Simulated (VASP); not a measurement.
Computed with PBEsol GGA, VASP's PBE PAW potentials (set 64) (plane waves; VASP 6.6.1).

VASP ran on this input.

### INCAR
```
SYSTEM = BeCl2
PREC = Accurate
ENCUT = 400
EDIFF = 1E-6
NELM = 100
ALGO = Normal
LREAL = .FALSE.
LASPH = .TRUE.
ISMEAR = 0
SIGMA = 0.05
GGA = PS
LWAVE = .FALSE.
LCHARG = .FALSE.
IBRION = 2
ISIF = 3
NSW = 60
EDIFFG = -0.02
```

### POSCAR
```
BeCl2
1.0
 -2.6646973565   4.9911573052   2.6088813656
  2.6646973565  -4.9911573052   2.6088813656
  2.6646973565   4.9911573052  -2.6088813656
Be Cl
2 4
direct
  0.2500000000   0.2500000000   0.0000000000
  0.7500000000   0.7500000000   0.0000000000
  0.6097769729   0.2954306322   0.9052076051
  0.3902230271   0.7045693678   0.0947923949
  0.8902230271   0.7954306322   0.6856536593
  0.1097769729   0.2045693678   0.3143463407
```

KPOINTS:
```
Automatic mesh
0
Gamma
6 6 6
0 0 0
```

POTCAR, in this order: Be Cl (PBE.64 set). Program: vasp_std.

The resulting files:

### OUTCAR
```
 ion  position               nearest neighbor table
   1  0.250  0.250  0.000-   3 2.02   4 2.02   6 2.02   5 2.02
   2  0.750  0.750  0.000-   3 2.02   4 2.02   5 2.02   6 2.02
   3  0.610  0.295  0.905-   1 2.02   2 2.02
   4  0.390  0.705  0.095-   1 2.02   2 2.02
   5  0.890  0.795  0.686-   2 2.02   1 2.02
   6  0.110  0.205  0.314-   1 2.02   2 2.02
  LATTYP: Found a body centered orthorhombic cell.
 ALAT       =     5.2177627312
 B/A-ratio  =     1.0213946068
 C/A-ratio  =     1.9131407702
 Subroutine PRICEL returns:
 Original cell was already a primitive cell.
 Subroutine GETGRP returns: Found  8 space group operations
The static configuration has the point symmetry C_2h.
 The point group associated with its full space group is D_2h.
The dynamic configuration has the point symmetry C_2h.
 Subroutine INISYM returns: Found  8 space group operations
 Subroutine IBZKPT returns following result:
 Found     46 irreducible k-points:

 Following reciprocal coordinates:
            Coordinates               Weight
  0.000000  0.000000  0.000000      1.000000
  0.166667  0.000000 -0.000000      4.000000
...
```

OSZICAR:
```
...
   3 F= -.24490782E+02 E0= -.24490782E+02  d E =-.122629E-02
       N       E                     dE             d eps       ncg     rms          rms(c)
DAV:   1    -0.244919213739E+02   -0.11387E-02   -0.62803E-02  1868   0.147E+00    0.208E-01
DAV:   2    -0.244916630724E+02    0.25830E-03   -0.22129E-03  2168   0.350E-01    0.760E-02
DAV:   3    -0.244914995121E+02    0.16356E-03   -0.13797E-04  2152   0.834E-02    0.503E-02
DAV:   4    -0.244914548665E+02    0.44646E-04   -0.16396E-04  2208   0.771E-02    0.176E-02
DAV:   5    -0.244914557921E+02   -0.92565E-06   -0.24688E-05  2108   0.336E-02    0.158E-02
DAV:   6    -0.244914551333E+02    0.65879E-06   -0.21976E-06  1452   0.118E-02
   4 F= -.24491455E+02 E0= -.24491455E+02  d E =-.672926E-03
       N       E                     dE             d eps       ncg     rms          rms(c)
DAV:   1    -0.244964366391E+02   -0.49808E-02   -0.56357E-01  1840   0.441E+00    0.632E-01
DAV:   2    -0.244941368577E+02    0.22998E-02   -0.19790E-02  2152   0.105E+00    0.227E-01
DAV:   3    -0.244926804306E+02    0.14564E-02   -0.12094E-03  2160   0.248E-01    0.150E-01
DAV:   4    -0.244922808093E+02    0.39962E-03   -0.14787E-03  2196   0.232E-01    0.532E-02
DAV:   5    -0.244922944767E+02   -0.13667E-04   -0.22475E-04  2096   0.101E-01    0.474E-02
DAV:   6    -0.244922882451E+02    0.62317E-05   -0.22192E-05  2164   0.356E-02    0.191E-02
DAV:   7    -0.244922889260E+02   -0.68092E-06   -0.74527E-06  2068   0.154E-02
   5 F= -.24492289E+02 E0= -.24492289E+02  d E =-.150672E-02
       N       E                     dE             d eps       ncg     rms          rms(c)
DAV:   1    -0.244949182045E+02   -0.26300E-02   -0.11606E-01  1860   0.194E+00    0.325E-01
DAV:   2    -0.244932536717E+02    0.16645E-02   -0.75005E-03  2016   0.543E-01    0.916E-02
DAV:   3    -0.244929034832E+02    0.35019E-03   -0.74136E-04  2064   0.153E-01    0.690E-02
DAV:   4    -0.244928597771E+02    0.43706E-04   -0.14450E-04  2180   0.701E-02    0.382E-02
DAV:   5    -0.244928552172E+02    0.45599E-05   -0.96849E-06  2120   0.236E-02    0.799E-03
DAV:   6    -0.244928552384E+02   -0.21173E-07   -0.13866E-06  1356   0.772E-03
   6 F= -.24492855E+02 E0= -.24492855E+02  d E =-.566312E-03
       N       E                     dE             d eps       ncg     rms          rms(c)
DAV:   1    -0.245126275756E+02   -0.19772E-01   -0.10353E+00  1840   0.580E+00    0.964E-01
DAV:   2    -0.244977745904E+02    0.14853E-01   -0.66403E-02  1972   0.162E+00    0.273E-01
DAV:   3    -0.244946622544E+02    0.31123E-02   -0.65824E-03  2060   0.454E-01    0.210E-01
DAV:   4    -0.244943076574E+02    0.35460E-03   -0.12665E-03  2180   0.207E-01    0.115E-01
DAV:   5    -0.244942981523E+02    0.95051E-05   -0.83160E-05  2196   0.693E-02    0.224E-02
DAV:   6    -0.244942974727E+02    0.67964E-06   -0.13091E-05  2192   0.220E-02    0.822E-03
DAV:   7    -0.244942980266E+02   -0.55389E-06   -0.10735E-06  1356   0.772E-03
   7 F= -.24494298E+02 E0= -.24494298E+02  d E =-.200910E-02
       N       E                     dE             d eps       ncg     rms          rms(c)
DAV:   1    -0.245682633168E+02   -0.73966E-01   -0.40984E+00  1840   0.115E+01    0.191E+00
DAV:   2    -0.245099543674E+02    0.58309E-01   -0.25939E-01  1952   0.321E+00    0.537E-01
DAV:   3    -0.244976064001E+02    0.12348E-01   -0.26080E-02  2052   0.899E-01    0.422E-01
DAV:   4    -0.244962337859E+02    0.13726E-02   -0.48292E-03  2176   0.404E-01    0.232E-01
DAV:   5    -0.244962249323E+02    0.88536E-05   -0.31214E-04  2212   0.135E-01    0.395E-02
DAV:   6    -0.244962230056E+02    0.19267E-05   -0.48426E-05  2200   0.417E-02    0.168E-02
DAV:   7    -0.244962267887E+02   -0.37831E-05   -0.54047E-06  2084   0.167E-02    0.694E-03
DAV:   8    -0.244962273747E+02   -0.58600E-06   -0.87484E-07  1424   0.671E-03
   8 F= -.24496227E+02 E0= -.24496227E+02  d E =-.393845E-02
       N       E                     dE             d eps       ncg     rms          rms(c)
DAV:   1    -0.247745528583E+02   -0.27833E+00   -0.16040E+01  1840   0.227E+01    0.375E+00
DAV:   2    -0.245511516152E+02    0.22340E+00   -0.98754E-01  1908   0.632E+00    0.105E+00
DAV:   3    -0.245025381831E+02    0.48613E-01   -0.10304E-01  2036   0.177E+00    0.853E-01
DAV:   4    -0.244972653362E+02    0.52728E-02   -0.16943E-02  2176   0.753E-01    0.471E-01
DAV:   5    -0.244972352081E+02    0.30128E-04   -0.12215E-03  2228   0.257E-01    0.609E-02
DAV:   6    -0.244972431640E+02   -0.79559E-05   -0.15328E-04  2196   0.740E-02    0.351E-02
DAV:   7    -0.244972682879E+02   -0.25124E-04   -0.36188E-05  2064   0.426E-02    0.127E-02
DAV:   8    -0.244972678314E+02    0.45655E-06   -0.83546E-06  2144   0.186E-02
   9 F= -.24497268E+02 E0= -.24497268E+02  d E =-.497891E-02
       N       E                     dE             d eps       ncg     rms          rms(c)
DAV:   1    -0.244995244718E+02   -0.22562E-02   -0.29421E-01  1848   0.298E+00    0.426E-01
DAV:   2    -0.244984588021E+02    0.10657E-02   -0.16020E-02  2120   0.820E-01    0.134E-01
DAV:   3    -0.244980540655E+02    0.40474E-03   -0.58175E-04  2132   0.153E-01    0.961E-02
DAV:   4    -0.244979482366E+02    0.10583E-03   -0.49442E-04  2140   0.124E-01    0.536E-02
DAV:   5    -0.244979478669E+02    0.36967E-06   -0.41543E-05  2104   0.458E-02    0.115E-02
DAV:   6    -0.244979455013E+02    0.23656E-05   -0.65390E-06  2136   0.158E-02    0.610E-03
DAV:   7    -0.244979453535E+02    0.14781E-06   -0.72642E-07  1232   0.572E-03
  10 F= -.24497945E+02 E0= -.24497945E+02  d E =-.677522E-03
       N       E                     dE             d eps       ncg     rms          rms(c)
DAV:   1    -0.245023636160E+02   -0.44181E-02   -0.76270E-01  1840   0.479E+00    0.693E-01
DAV:   2    -0.244996437275E+02    0.27199E-02   -0.41303E-02  2116   0.132E+00    0.212E-01
DAV:   3    -0.244985974586E+02    0.10463E-02   -0.15023E-03  2140   0.245E-01    0.153E-01
DAV:   4    -0.244983253551E+02    0.27210E-03   -0.12688E-03  2132   0.199E-01    0.861E-02
DAV:   5    -0.244983272803E+02   -0.19252E-05   -0.10459E-04  2096   0.726E-02    0.185E-02
DAV:   6    -0.244983225108E+02    0.47695E-05   -0.16716E-05  2160   0.252E-02    0.931E-03
DAV:   7    -0.244983220620E+02    0.44878E-06   -0.16909E-06  1344   0.874E-03
  11 F= -.24498322E+02 E0= -.24498322E+02  d E =-.105423E-02
       N       E                     dE             d eps       ncg     rms          rms(c)
DAV:   1    -0.244995806483E+02   -0.12581E-02   -0.46162E-02  1864   0.124E+00    0.215E-01
DAV:   2    -0.244987161484E+02    0.86450E-03   -0.36316E-03  2144   0.364E-01    0.587E-02
DAV:   3    -0.244985915759E+02    0.12457E-03   -0.32225E-04  2092   0.984E-02    0.449E-02
DAV:   4    -0.244985764236E+02    0.15152E-04   -0.37158E-05  2204   0.358E-02    0.264E-02
DAV:   5    -0.244985728195E+02    0.36042E-05   -0.25583E-06  1576   0.114E-02    0.463E-03
DAV:   6    -0.244985721525E+02    0.66696E-06   -0.60087E-07  1220   0.535E-03
  12 F= -.24498572E+02 E0= -.24498572E+02  d E =-.250090E-03
       N       E                     dE             d eps       ncg     rms          rms(c)
DAV:   1    -0.245041416731E+02   -0.55689E-02   -0.24396E-01  1844   0.285E+00    0.492E-01
DAV:   2    -0.244995982450E+02    0.45434E-02   -0.19042E-02  2144   0.834E-01    0.134E-01
DAV:   3    -0.244989439470E+02    0.65430E-03   -0.17003E-03  2088   0.226E-01    0.104E-01
DAV:   4    -0.244988760317E+02    0.67915E-04   -0.19628E-04  2196   0.821E-02    0.605E-02
DAV:   5    -0.244988676279E+02    0.84038E-05   -0.14921E-05  2328   0.259E-02    0.112E-02
DAV:   6    -0.244988661175E+02    0.15105E-05   -0.20927E-06  1408   0.939E-03    0.273E-03
DAV:   7    -0.244988663781E+02   -0.26059E-06   -0.57892E-07  1276   0.506E-03
  13 F= -.24498866E+02 E0= -.24498866E+02  d E =-.544316E-03
```

### OUTCAR
```
------------------------ aborting loop because EDIFF is reached ----------------------------------------
  FORCE on cell =-STRESS in cart. coord.  units (eV):
  Direction    XX          YY          ZZ          XY          YZ          ZX
  --------------------------------------------------------------------------------------
  Total       -0.0406362      0.0164926      0.0223891      0.0000000      0.0000000      0.0000000
  in kB       -0.4236503      0.1719426      0.2334159      0.0000000      0.0000000      0.0000000
  external PRESSURE =      -0.0060973 kB  Pullay stress =       0.0000000 kB
  volume of cell :      153.68
      direct lattice vectors                 reciprocal lattice vectors
    -2.824043455  5.242183552  2.595209481     0.000000000  0.095380102  0.192662675
     2.824043455 -5.242183552  2.595209481     0.177051100  0.000000000  0.192662675
     2.824043455  5.242183552 -2.595209481     0.177051100  0.095380102  0.000000000
  FREE ENERGIE OF THE ION-ELECTRON SYSTEM (eV)
  ---------------------------------------------------
  free  energy   TOTEN  =       -24.4988663781 eV

  energy  without entropy=      -24.4988663781  energy(sigma->0) =      -24.49886638

 reached required accuracy - stopping structural energy minimisation
```
(Selected blocks of OUTCAR.)

### CONTCAR
```
BeCl2
   1.00000000000000
    -2.8240434554447571    5.2421835515590258    2.5952094808300852
     2.8240434554447571   -5.2421835515590258    2.5952094808300852
     2.8240434554447571    5.2421835515590258   -2.5952094808300852
  Be              Cl
     2     4
Direct
     0.2500000000000000    0.2500000000000000    0.0000000000000000
     0.7500000000000000    0.7500000000000000    0.0000000000000000
     0.6043793575608224    0.3052064121076393    0.9095857696684619
     0.3956206424391775    0.6947935878923610    0.0904142303315383
     0.8956206424391775    0.8052064121076390    0.7008270545468166
     0.1043793575608225    0.1947935878923608    0.2991729454531833
```

**OUTCAR**
```
 val. band max:       -1.6190173123   @ k =  -0.3333   0.3333   0.1667

 cond. band min:       4.6916483348   @ k =   0.0000   0.0000   0.0000


 Fermi energy:        -1.3456801716

 k-point     1 :       0.0000    0.0000    0.0000
  band No.  band energies     occupation
      1     -15.7726      2.00000
      2     -14.9250      2.00000
      3     -14.7060      2.00000
      4     -14.6895      2.00000
      5      -5.3407      2.00000
      6      -5.1844      2.00000
      7      -5.0166      2.00000
      8      -3.9067      2.00000
      9      -3.7848      2.00000
     10      -3.3813      2.00000
     11      -3.2870      2.00000
     12      -3.0563      2.00000
     13      -2.2590      2.00000
     14      -2.0529      2.00000
     15      -2.0433      2.00000
     16      -1.8017      2.00000
     17       4.6916      0.00000
     18       5.1541      0.00000
     19       6.3416      0.00000
     20       6.9767      0.00000

 k-point     2 :       0.1667    0.0000   -0.0000
  band No.  band energies     occupation
      1     -15.7179      2.00000
      2     -14.9832      2.00000
      3     -14.7088      2.00000
      4     -14.6945      2.00000
      5      -5.3673      2.00000
      6      -5.3224      2.00000
      7      -4.6569      2.00000
      8      -4.1932      2.00000
      9      -4.0661      2.00000
     10      -3.1204      2.00000
     11      -2.9699      2.00000
     12      -2.9528      2.00000
     13      -2.4992      2.00000
     14      -2.0478      2.00000
     15      -2.0469      2.00000
     16      -1.8950      2.00000
     17       5.0719      0.00000
     18       5.4374      0.00000
     19       6.2628      0.00000
     20       6.5213      0.00000

 k-point     3 :       0.3333   -0.0000    0.0000
  band No.  band energies     occupation
      1     -15.5666      2.00000
      2     -15.1415      2.00000
      3     -14.7137      2.00000
      4     -14.7051      2.00000
      5      -5.4131      2.00000
...
```

Energy and stress use the plane-wave basis of the starting cell. Without a dispersion term in the relaxation, distances and binding between the weakly bound layers, chains or molecules are unreliable, and so is what depends on them.

The structure comes from a computed database's BeCl2 entry (Ibam), a phase known from measurement. This run relaxes it. Symmetry was kept, so distortions that lower it aren't found. The start is the result of an earlier pass.
